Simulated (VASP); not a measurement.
A convergence study with VASP on ZnS (zinc blende): one setting is varied, all else stays as given below, so the limit is that of these other settings. Each run relaxes cell and ions from the cell shown. The basis is that of the starting cell, so low cut-offs carry a Pulay error.

```yaml
crystal:
  lattice:
    - [0.00000, 2.70500, 2.70500]
    - [2.70500, 0.00000, 2.70500]
    - [2.70500, 2.70500, 0.00000]
  atoms:
    - { symbol: Zn, position: [0.00000, 0.00000, 0.00000] }
    - { symbol: S, position: [0.25000, 0.25000, 0.25000] }
```

The numbers are results of LDA (Ceperley-Alder, Perdew-Zunger), VASP's LDA PAW potentials (set 64) (plane waves; VASP), not measurements. The tightest run used: 700 eV cut-off, 7×7×7 Γ-centred mesh, Gaussian smearing of 0.050 eV, potentials Zn S.

Gaps are read on the run's mesh, which can miss a band edge.

| setting | relaxed volume (Å³/atom) | E (eV/atom) | gap on the mesh (eV) | plane waves |
|---|---|---|---|---|
| ENCUT = 200 | 16.332 | -4.3254 | 2.792 | 262 |
| ENCUT = 250 | 18.166 | -4.1197 | 2.256 | 363 |
| ENCUT = 300 | 18.595 | -4.1033 | 2.148 | 489 |

Q: These are the cheaper rows. Estimate the results at ENCUT = 700, and how far the last row shown lies from them.

A: 
| quantity | tightest run | last row shown is off by |
|---|---|---|
| relaxed volume (Å³/atom) | 18.635 | -0.040 |
| E (eV/atom) | -4.1036 | 0.0004 |
| gap on the mesh (eV) | 2.146 | 0.002 |

The compound is ZnS in the zinc blende structure.
